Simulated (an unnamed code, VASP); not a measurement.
# LiAlO in VASP and in the unnamed code

INCAR

```
SYSTEM = LiAlO
  ALGO = Normal
  EDIFF = 1E-7
  EDIFFG = -0.04
  ENCUT = 600
  GGA = PE
  IBRION = 2
  ISIF = 3
  ISMEAR = 0
  LASPH = .True.
  LCHARG = .False.
  LREAL = .False.
  LWAVE = .False.
  NELM = 80
  NSW = 90
  PREC = Accurate
  SIGMA = 0.1
```

The input KPOINTS:

```
k-points
0
Gamma
  6 6 4
  0 0 0
```

The input POSCAR:

```
LiAlO
1.0
    3.2928032800      0.0000000000      0.0000000000
    0.0000000000      3.2928032800      0.0000000000
    0.0000000000      0.0000000000      5.5529696000
Li Al O
2 2 2
Direct
    0.5000000000      0.0000000000      0.2015000000
    0.0000000000      0.5000000000      0.7985000000
    0.5000000000      0.0000000000      0.6428999900
    0.0000000000      0.5000000000      0.3571000100
    0.0000000000      0.0000000000      0.0000000000
    0.5000000000      0.5000000000      0.0000000000
```

Input for the unnamed code:

```yaml
crystal:
  lattice:
    - [3.29280328, 0.0, 0.0]
    - [0.0, 3.29280328, 0.0]
    - [0.0, 0.0, 5.5529696]
  atoms:
    - { symbol: Li, position: [0.5, 0.0, 0.2015] }
    - { symbol: Li, position: [0.0, 0.5, 0.7985] }
    - { symbol: Al, position: [0.5, 0.0, 0.64289999] }
    - { symbol: Al, position: [0.0, 0.5, 0.35710001] }
    - { symbol: O, position: [0.0, 0.0, 0.0] }
    - { symbol: O, position: [0.5, 0.5, 0.0] }
basis:
  ecutwfc: 420
kpoints:
  mp_grid: { grid: [6, 6, 4] }
hamiltonian:
  xc: pbe
scf:
  occupations: { method: gaussian, width: 0.1 }
  lower_state_search: "off"
output:
  forces: true
  stress: true
  eigenvalues: true
relax:
  adjacent_minimum: "off"
  f_tol: 0.04
  max_steps: 70
  cell: { stress_tol: 0.4 }
```

Change from the starting cell: species swapped into the SrClF type (P4/nmm, No. 129).

Alike in both runs: task relaxation of cell and atoms; functional PBE; k mesh 6 × 6 × 4; occupations gaussian, width 0.1 eV; no spin polarisation.

```csv
,VASP,unnamed code
version,VASP 6.6.1,unnamed code
potentials or method,"VASP PAW PBE potentials, release 64 (Li_sv, Al, O)","scalar-relativistic, plane waves, PAW"
plane-wave cutoff (eV),600,420
valence electrons in the cell,24,24
```

```tsv
	VASP	unnamed code	unnamed code less VASP
gap on the k mesh at the Fermi level, each at its own relaxed structure (eV)	0.17	0.16	-0.009
relaxed volume (Å³/atom)	13.45	13.56	+0.114
relaxed cell length with the largest relative difference (Å)	6.547	6.610	+0.0629
energy change over the relaxation (meV/atom)	-1115	-1124	-8.8
```

Caveats: the cutoff is under 1.25 times the usual one of these potentials, so pressure, stress and relaxed cells hold a basis-set (Pulay) error (VASP); the volume moved by over 15 % (VASP).

Time and hardware:

|  | VASP | unnamed code |
| --- | --- | --- |
| wall time | not given | 41 s |
| run on | 1 core | 1 thread |
| processor | Intel Xeon 6975P-C (Granite Rapids) | Arm Neoverse V2 |
| launch command | `mpirun -np 1 vasp_std > vasp.out` | `dft run input.yaml --threads 1 --pin off --max-ram 2560MiB --backend cpu --events-out ev --progress --plain --runs-dir out` |

Each time is that of a single run on a host shared with other jobs, which can slow it. The unnamed code's time covers its whole relaxation, of 21 steps. The unnamed code was a development build.
